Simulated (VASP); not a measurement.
Input:

```
OSi64
1.0
   10.93707     0.00000     0.00000
    0.00000    10.93707     0.00000
    0.00000     0.00000    10.93707
Si O
64 1
Direct
  0.50000   0.00000   0.00000
  0.62500   0.12500   0.12500
  0.75000   0.25000   0.00000
  0.87500   0.37500   0.12500
  0.75000   0.00000   0.25000
  0.87500   0.12500   0.37500
  0.00000   0.00000   0.00000
  0.12500   0.12500   0.12500
  0.25000   0.25000   0.00000
  0.37751   0.37545   0.12185
  0.50000   0.50000   0.00000
  0.62500   0.62500   0.12500
  0.75000   0.75000   0.00000
  0.87500   0.87500   0.12500
  0.25000   0.00000   0.25000
  0.37813   0.12597   0.37459
  0.50186   0.25453   0.25126
  0.62057   0.37168   0.37634
  0.75000   0.50000   0.25000
  0.87500   0.62500   0.37500
  0.50000   0.00000   0.50000
  0.62500   0.12500   0.62500
  0.75000   0.25000   0.50000
  0.87500   0.37500   0.62500
  0.75000   0.00000   0.75000
  0.87500   0.12500   0.87500
  0.00000   0.50000   0.00000
  0.12500   0.62500   0.12500
  0.25000   0.75000   0.00000
  0.37500   0.87500   0.12500
  0.00000   0.25000   0.25000
  0.12562   0.37510   0.37506
  0.24963   0.50040   0.25071
  0.37072   0.62222   0.37282
  0.50000   0.75000   0.25000
  0.62500   0.87500   0.37500
  0.00000   0.00000   0.50000
  0.12500   0.12500   0.62500
  0.24560   0.24642   0.49766
  0.37826   0.37049   0.62154
  0.49807   0.50037   0.49645
  0.62500   0.62500   0.62500
  0.75000   0.75000   0.50000
  0.87500   0.87500   0.62500
  0.25000   0.00000   0.75000
  0.37500   0.12500   0.87500
  0.50000   0.25000   0.75000
  0.62500   0.37500   0.87500
  0.75000   0.50000   0.75000
  0.87500   0.62500   0.87500
  0.00000   0.75000   0.25000
  0.12500   0.87500   0.37500
  0.00000   0.50000   0.50000
  0.12500   0.62500   0.62500
  0.25000   0.75000   0.50000
  0.37500   0.87500   0.62500
  0.00000   0.25000   0.75000
  0.12500   0.37500   0.87500
  0.25000   0.50000   0.75000
  0.37500   0.62500   0.87500
  0.50000   0.75000   0.75000
  0.62500   0.87500   0.87500
  0.00000   0.75000   0.75000
  0.12500   0.87500   0.87500
  0.37300   0.37334   0.37745
```
Cell charge -2.

Level of theory: PBE GGA, VASP's PBE PAW potentials (set 64) (plane waves; VASP). Settings: PREC = Normal, LREAL = Auto, ISYM = 0, NELECT = 264.0, EDIFF = 1E-5, 400 eV cut-off, 1×1×1 Γ-centred mesh, Gaussian smearing of 0.050 eV, potentials Si O.

The cell is charged, with a uniform compensating background. The supercell is sampled at Γ alone, which is coarse: total energies, pressure and levels can be off, energies of defects by several tenths of an eV.

**Question.** The ions are relaxed. What does this cell relax into?

**Answer.** 
```
OSi64
1.0
   10.93707     0.00000     0.00000
    0.00000    10.93707     0.00000
    0.00000     0.00000    10.93707
Si O
64 1
Direct
  0.49956   0.99733   0.99920
  0.62486   0.12509   0.12078
  0.75260   0.25017   0.99901
  0.87536   0.37466   0.12529
  0.74853   0.00104   0.24826
  0.87451   0.12322   0.37513
  0.99978   0.00000   0.99899
  0.12476   0.12449   0.12560
  0.25034   0.25018   0.00168
  0.37472   0.37476   0.12845
  0.49919   0.49912   0.00187
  0.62493   0.62463   0.12582
  0.74937   0.74952   0.99922
  0.87446   0.87479   0.12481
  0.24903   0.99788   0.25012
  0.37590   0.12021   0.37253
  0.50173   0.24823   0.25073
  0.62994   0.37367   0.37281
  0.75206   0.50025   0.25007
  0.87551   0.62623   0.37536
  0.49957   0.99844   0.49986
  0.62323   0.12616   0.62474
  0.75138   0.24971   0.50001
  0.87492   0.37481   0.62678
  0.74928   0.00016   0.74901
  0.87687   0.12572   0.87214
  0.99719   0.49956   0.99891
  0.12442   0.62573   0.12030
  0.25015   0.75297   0.99871
  0.37484   0.87467   0.12540
  0.99884   0.24930   0.25048
  0.12149   0.37656   0.37291
  0.24750   0.50281   0.24937
  0.37356   0.62867   0.37347
  0.50026   0.75101   0.25046
  0.62632   0.87526   0.37532
  0.00154   0.00137   0.50025
  0.13433   0.13474   0.61034
  0.27218   0.27165   0.48798
  0.37471   0.37608   0.64898
  0.47965   0.47876   0.48833
  0.61587   0.61619   0.61120
  0.74866   0.74856   0.50040
  0.87490   0.87512   0.62387
  0.24779   0.00508   0.74495
  0.37356   0.12219   0.87693
  0.50209   0.24753   0.75852
  0.62729   0.37590   0.87717
  0.74486   0.50177   0.74564
  0.87238   0.62395   0.87236
  0.00058   0.74882   0.24828
  0.12312   0.87411   0.37509
  0.99880   0.49968   0.50002
  0.12577   0.62370   0.62519
  0.24967   0.75091   0.50004
  0.37474   0.87473   0.62674
  0.00474   0.24776   0.74534
  0.12197   0.37344   0.87721
  0.24673   0.50280   0.75943
  0.37588   0.62746   0.87747
  0.50152   0.74494   0.74584
  0.62376   0.87263   0.87248
  0.99988   0.74976   0.74929
  0.12572   0.87752   0.87191
  0.37934   0.37179   0.41089
```
Cell charge -2.

**Question.** How much energy does the relaxation gain?

**Answer.** The energy (σ→0) changes by -14.0 meV/atom, in 34 ionic steps.

The cell is a supercell with a defect, built from Si (diamond): O_i, charge -2. The oxygen starts near the tetrahedral interstitial site and relaxes into a local minimum, where it bridges two silicon atoms that are second neighbours. This is not the well-known site of interstitial oxygen in silicon, near the middle of a Si–Si bond, which this run did not try. The run is not spin-polarised, so no state with unpaired spins was tried.
